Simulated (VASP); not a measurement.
These are PBEsol GGA, VASP's PBE PAW potentials (set 64) (plane waves; VASP) values and carry that method's errors.

The input files of a VASP run:

KPOINTS:
```
k-points along high-symmetry lines
15
Line-mode
Reciprocal
  0.000000   0.000000   0.000000 ! GAMMA
  0.000000   0.500000   0.000000 ! X

  0.000000   0.500000   0.000000 ! X
  0.500000   0.500000   0.000000 ! M

  0.500000   0.500000   0.000000 ! M
  0.000000   0.000000   0.000000 ! GAMMA

  0.000000   0.000000   0.000000 ! GAMMA
  0.500000   0.500000   0.500000 ! R

  0.500000   0.500000   0.500000 ! R
  0.000000   0.500000   0.000000 ! X

  0.500000   0.500000   0.500000 ! R
  0.500000   0.500000   0.000000 ! M
```

**INCAR**
```
! general
SYSTEM =TlCl
PREC   =Accurate
ENCUT  =520
LREAL  =.False.
LASPH  =.True.
ICHARG =11

! electronic loop
EDIFF  =1E-7
NELM   =100
ALGO   =Normal
LMAXMIX=4

! smearing
ISMEAR =0
SIGMA  =0.05

! functional
GGA    =PS

! output
LWAVE  =.False.
LCHARG =.False.
LORBIT =11
```

**POSCAR**
```
TlCl
1
    3.7672754200     0.0000000000     0.0000000000
    0.0000000000     3.7672754200     0.0000000000
    0.0000000000     0.0000000000     3.7672754200
Tl Cl
1 1
Direct
  0.0000000000   0.0000000000   0.0000000000
  0.5000000000   0.5000000000   0.5000000000
```

POTCAR, in this order: Tl_d Cl (PBE.64 set). Program: vasp_std. Read from the step before: CHGCAR.

Problem. What will the output report for the number of irreducible k-points (NKPTS), largest plane-wave count, number of space-group operations, FFT grid (NGX, NGY, NGZ)?

Solution. 
The number of irreducible k-points (NKPTS) comes out as 90 and the largest plane-wave count is 1472. The number of space-group operations comes out as 48. The FFT grid (NGX, NGY, NGZ) comes out as 28 × 28 × 28.

The compound is TlCl in the CsCl type structure. It was relaxed first, which changed the volume by -6 %.
